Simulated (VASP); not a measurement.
All values below come from MS2 meta-GGA, VASP's PBE PAW potentials (set 64) (plane waves; VASP 6.6.1).

The input files of a VASP run:

**POSCAR**
```
GdN
1
    0.0000000000     2.4900000000     2.4900000000
    2.4900000000     0.0000000000     2.4900000000
    2.4900000000     2.4900000000     0.0000000000
Gd N
1 1
Direct
  0.0000000000   0.0000000000   0.0000000000
  0.5000000000   0.5000000000   0.5000000000
```

**KPOINTS**
```
Regular mesh
0
Gamma
 8 8 8
0 0 0
```

### INCAR
```
! general
SYSTEM   =  GdN
PREC     =  Accurate
ENCUT    =  520
LREAL    =  F
LASPH    =  T

! electronic loop
EDIFF    =  1E-6
NELM     =  100
ALGO     =  Normal
LMAXMIX  =  6
LMIXTAU  =  T

! smearing
ISMEAR   =  0
SIGMA    =  0.05

! functional
METAGGA  =  MS2

! ions
IBRION   =  2
NSW      =  60
ISIF     =  3
EDIFFG   =  -0.01

! output
LWAVE    =  F
LCHARG   =  F
```

POTCAR, in this order: Gd_3 N (PBE.64 set). Program: vasp_std.

The resulting files:

**OSZICAR**
```
       N       E                     dE             d eps       ncg     rms          rms(c)
DAV:   1     0.457279565682E+02    0.45728E+02   -0.70719E+03   638   0.120E+03
DAV:   2    -0.135207923878E+02   -0.59249E+02   -0.55613E+02   832   0.237E+02
DAV:   3    -0.170870234254E+02   -0.35662E+01   -0.34567E+01   844   0.463E+01
DAV:   4    -0.171416023887E+02   -0.54579E-01   -0.54340E-01   816   0.528E+00
DAV:   5    -0.171428467977E+02   -0.12444E-02   -0.12435E-02   848   0.618E-01    0.300E+01
DAV:   6    -0.482945287402E+01    0.12313E+02   -0.29199E+01   792   0.394E+01    0.271E+01
DAV:   7    -0.587812097828E+01   -0.10487E+01   -0.70338E+00   769   0.195E+01    0.153E+01
DAV:   8    -0.604865112757E+01   -0.17053E+00   -0.13362E+00   733   0.117E+01    0.120E+00
DAV:   9    -0.580746227665E+01    0.24119E+00   -0.50783E-01   688   0.828E+00    0.108E+00
DAV:  10    -0.595445029088E+01   -0.14699E+00   -0.11765E-01   668   0.391E+00    0.332E-01
DAV:  11    -0.595206302379E+01    0.23873E-02   -0.60819E-03   839   0.105E+00    0.266E-01
DAV:  12    -0.595495431155E+01   -0.28913E-02   -0.34399E-03   683   0.695E-01    0.106E-01
DAV:  13    -0.595561784762E+01   -0.66354E-03   -0.77810E-04   695   0.345E-01    0.354E-02
DAV:  14    -0.595554251167E+01    0.75336E-04   -0.76072E-05   770   0.114E-01    0.117E-02
DAV:  15    -0.595558919928E+01   -0.46688E-04   -0.37442E-05   710   0.723E-02    0.576E-03
DAV:  16    -0.595562165650E+01   -0.32457E-04   -0.17869E-05   707   0.528E-02    0.415E-03
DAV:  17    -0.595561168571E+01    0.99708E-05   -0.13192E-06   676   0.155E-02    0.202E-03
DAV:  18    -0.595561752555E+01   -0.58398E-05   -0.56066E-07   424   0.983E-03    0.882E-04
DAV:  19    -0.595561554235E+01    0.19832E-05   -0.75064E-08   382   0.319E-03    0.620E-04
DAV:  20    -0.595561612921E+01   -0.58687E-06   -0.20229E-08   358   0.176E-03
   1 F= -.59556161E+01 E0= -.59554771E+01  d E =-.595562E+01
       N       E                     dE             d eps       ncg     rms          rms(c)
DAV:   1    -0.602082933783E+01   -0.65214E-01   -0.42915E+00   638   0.195E+01    0.532E+00
DAV:   2    -0.596596375271E+01    0.54866E-01   -0.48140E-01   706   0.599E+00    0.223E+00
DAV:   3    -0.594716990237E+01    0.18794E-01   -0.54404E-02   732   0.256E+00    0.144E+00
DAV:   4    -0.594160348800E+01    0.55664E-02   -0.35759E-02   755   0.189E+00    0.462E-01
DAV:   5    -0.594009323038E+01    0.15103E-02   -0.50437E-04   757   0.241E-01    0.474E-01
DAV:   6    -0.592503172035E+01    0.15062E-01   -0.55619E-03   668   0.764E-01    0.400E-01
DAV:   7    -0.594443562498E+01   -0.19404E-01   -0.26794E-02   650   0.192E+00    0.282E-01
DAV:   8    -0.594675780641E+01   -0.23222E-02   -0.14549E-03   659   0.474E-01    0.276E-01
DAV:   9    -0.594684535044E+01   -0.87544E-04   -0.86060E-05   793   0.913E-02    0.207E-01
DAV:  10    -0.594679852309E+01    0.46827E-04   -0.10443E-04   738   0.694E-02    0.933E-02
DAV:  11    -0.594681466681E+01   -0.16144E-04   -0.21375E-05   754   0.422E-02    0.467E-02
DAV:  12    -0.594679641794E+01    0.18249E-04   -0.34965E-06   686   0.197E-02    0.322E-02
DAV:  13    -0.594680720287E+01   -0.10785E-04   -0.10490E-05   745   0.224E-02    0.412E-03
DAV:  14    -0.594680283027E+01    0.43726E-05   -0.55237E-07   361   0.914E-03    0.208E-03
DAV:  15    -0.594680280034E+01    0.29936E-07   -0.23646E-08   343   0.200E-03
   2 F= -.59468028E+01 E0= -.59467305E+01  d E =0.881333E-02
       N       E                     dE             d eps       ncg     rms          rms(c)
DAV:   1    -0.596785051566E+01   -0.21048E-01   -0.12893E+00   638   0.107E+01    0.293E+00
DAV:   2    -0.597372171860E+01   -0.58712E-02   -0.13802E-01   715   0.328E+00    0.136E+00
DAV:   3    -0.596853132638E+01    0.51904E-02   -0.18070E-02   733   0.143E+00    0.846E-01
DAV:   4    -0.596719951371E+01    0.13318E-02   -0.13054E-02   753   0.112E+00    0.236E-01
DAV:   5    -0.596872889722E+01   -0.15294E-02   -0.12621E-03   716   0.445E-01    0.208E-01
DAV:   6    -0.596418567027E+01    0.45432E-02   -0.40095E-03   638   0.785E-01    0.138E-01
DAV:   7    -0.596862210081E+01   -0.44364E-02   -0.50199E-03   656   0.855E-01    0.196E-02
DAV:   8    -0.596872605626E+01   -0.10396E-03   -0.74939E-05   716   0.985E-02    0.767E-03
DAV:   9    -0.596871858074E+01    0.74755E-05   -0.74748E-07   675   0.110E-02    0.460E-03
DAV:  10    -0.596872708192E+01   -0.85012E-05   -0.42530E-07   394   0.867E-03    0.219E-03
DAV:  11    -0.596872108715E+01    0.59948E-05   -0.59364E-07   379   0.843E-03    0.128E-03
DAV:  12    -0.596872439250E+01   -0.33054E-05   -0.15561E-07   343   0.477E-03    0.828E-04
DAV:  13    -0.596872419547E+01    0.19703E-06   -0.57600E-09   340   0.850E-04
   3 F= -.59687242E+01 E0= -.59685618E+01  d E =-.131081E-01
```

**OUTCAR**
```
------------------------ aborting loop because EDIFF is reached ----------------------------------------
  FORCE on cell =-STRESS in cart. coord.  units (eV):
  Direction    XX          YY          ZZ          XY          YZ          ZX
  --------------------------------------------------------------------------------------
  Total       -0.0062027     -0.0062027     -0.0062027      0.0000000      0.0000000      0.0000000
  in kB       -0.3312353     -0.3312353     -0.3312353      0.0000000      0.0000000      0.0000000
  external PRESSURE =      -0.3312353 kB  Pullay stress =       0.0000000 kB
  volume of cell :       30.00
      direct lattice vectors                 reciprocal lattice vectors
    -0.000000000  2.466280321  2.466280321    -0.202734456  0.202734456  0.202734456
     2.466280321 -0.000000000  2.466280321     0.202734456 -0.202734456  0.202734456
     2.466280321  2.466280321  0.000000000     0.202734456  0.202734456 -0.202734456
 POSITION                                       TOTAL-FORCE (eV/Angst)
 -----------------------------------------------------------------------------------
      0.00000      0.00000      0.00000         0.000000      0.000000      0.000000
      2.46628      2.46628      2.46628         0.000000      0.000000     -0.000000
 -----------------------------------------------------------------------------------
    total drift:                                0.000000      0.000000      0.000000
  FREE ENERGIE OF THE ION-ELECTRON SYSTEM (eV)
  ---------------------------------------------------
  free  energy   TOTEN  =        -5.9687241955 eV

  energy  without entropy=       -5.9683994808  energy(sigma->0) =       -5.96856184

 reached required accuracy - stopping structural energy minimisation
```
(Selected blocks of OUTCAR.)

### CONTCAR
```
GdN
   1.00000000000000
    -0.0000000000000000    2.4662803207078570    2.4662803207078570
     2.4662803207078570   -0.0000000000000000    2.4662803207078570
     2.4662803207078570    2.4662803207078570    0.0000000000000000
  Gd              N
     1     1
Direct
     0.0000000000000000    0.0000000000000000    0.0000000000000000
     0.5000000000000000    0.5000000000000000    0.5000000000000000
```

OUTCAR:
```
 val. band max:        3.9397846840   @ k =   0.5000   0.5000   0.0000

 cond. band min:       3.9531591488   @ k =   0.0000   0.0000   0.0000


 Fermi energy:         3.9464744823

 k-point     1 :       0.0000    0.0000    0.0000
  band No.  band energies     occupation
      1     -15.6289      2.00000
      2     -15.6289      2.00000
      3     -15.6289      2.00000
      4      -9.9555      2.00000
      5       3.9532      0.85004
      6       3.9532      0.85004
      7       3.9532      0.84970
      8       7.0942      0.00000
      9       7.0942      0.00000
     10       7.0942      0.00000
     11       8.0091      0.00000

 k-point     2 :       0.1250    0.0000    0.0000
  band No.  band energies     occupation
      1     -15.9112      2.00000
      2     -15.6442      2.00000
      3     -15.6442      2.00000
      4      -9.6088      2.00000
      5       2.9814      2.00000
      6       3.4087      2.00000
      7       3.4087      2.00000
      8       7.2218      0.00000
      9       7.5075      0.00000
     10       7.5075      0.00000
     11       8.9654      0.00000

 k-point     3 :       0.2500    0.0000    0.0000
  band No.  band energies     occupation
      1     -16.4943      2.00000
      2     -15.6807      2.00000
      3     -15.6807      2.00000
      4      -8.8567      2.00000
      5       1.3940      2.00000
      6       2.4615      2.00000
      7       2.4616      2.00000
      8       7.7076      0.00000
      9       8.5758      0.00000
     10       8.5758      0.00000
     11      10.6408      0.00000

 k-point     4 :       0.3750    0.0000    0.0000
  band No.  band energies     occupation
      1     -16.9870      2.00000
      2     -15.7166      2.00000
      3     -15.7166      2.00000
      4      -8.1662      2.00000
      5       0.1732      2.00000
      6       1.7578      2.00000
      7       1.7578      2.00000
      8       8.7955      0.00000
      9       9.9439      0.00000
...
```

The 4f electrons are frozen in the core of the lanthanide potential, and the run has no spin polarisation, so the 4f levels and the ferromagnetism of GdN are missing. The result is a metal: the bands overlap, with holes at Γ and electrons at (0.5, 0.5, 0). The lines "val. band max" and "cond. band min" only give the levels next to the Fermi energy, not the edges of a gap. Energy and stress use the plane-wave basis of the starting cell.

The compound is GdN in the rock salt structure. This run relaxes it. Symmetry was kept, so distortions that lower it aren't found.
